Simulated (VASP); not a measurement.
An input for the unnamed code (written as the equivalent of a VASP run, and not itself run):

Unnamed-code input:
```yaml
crystal:
  lattice:
    - [1.9363175, -3.3873384, 0.0000000]
    - [1.9363175, 3.3873384, 0.0000000]
    - [0.0000000, 0.0000000, 6.8955208]
  atoms:
    - { symbol: Sn, position: [0.0000000, 0.0000000, 1.0000000] }
    - { symbol: Se, position: [0.3333330, 0.6666670, 0.2313194] }
    - { symbol: Se, position: [0.6666670, 0.3333330, 0.7686806] }
kpoints:
  mp_grid: { grid: [6, 6, 4] }
hamiltonian:
  xc: pbe
  pseudopotentials: { kind: paw }
scf:
  occupations: { method: gaussian, width: 0.05 }
  max_iter: 100
relax:
  max_steps: 30
  f_tol: 0.01
output: { forces: true, stress: true, eigenvalues: true }
```

Q: Write the VASP files for the same calculation (PBE).

A: One answer among several that fit: 
### KPOINTS
```
Automatic mesh
0
gamma
  6 6 4
0 0 0
```

### INCAR
```
! general
SYSTEM =SnSe2
PREC   =Accurate
ENCUT  =480
LREAL  =.FALSE.
LASPH  =.TRUE.

! electronic loop
EDIFF  =1E-7
NELM   =100
ALGO   =Normal
LMAXMIX=4

! smearing
ISMEAR =0
SIGMA  =0.05

! functional
GGA    =PE

! ions
IBRION =2
NSW    =30
ISIF   =2
EDIFFG =-0.01

! output
LWAVE  =.FALSE.
LCHARG =.FALSE.
```

### POSCAR
```
SnSe2
1.0
  1.9363174546  -3.3873384372   0.0000000000
  1.9363174546   3.3873384372   0.0000000000
  0.0000000000   0.0000000000   6.8955207707
Sn Se
1 2
Direct
  0.0000000000   0.0000000000   1.0000000000
  0.3333330000   0.6666670000   0.2313193975
  0.6666670000   0.3333330000   0.7686806025
```

POTCAR, in this order: Sn_d Se (PBE.64 set). Program: vasp_std.

The two are equivalent in intent, not identical: each code has its own PAW files, so the cut-off isn't converted (ENCUT is set for VASP's; basis.ecutwfc is left out, and the unnamed code then takes the one that its files recommend); the unnamed code stops its SCF on the density residual and VASP on the energy change (EDIFF).

The compound is SnSe2 in the 1T layered structure. This cell was strained or had an atom moved on purpose. Symmetry was kept, so distortions that lower it aren't found.
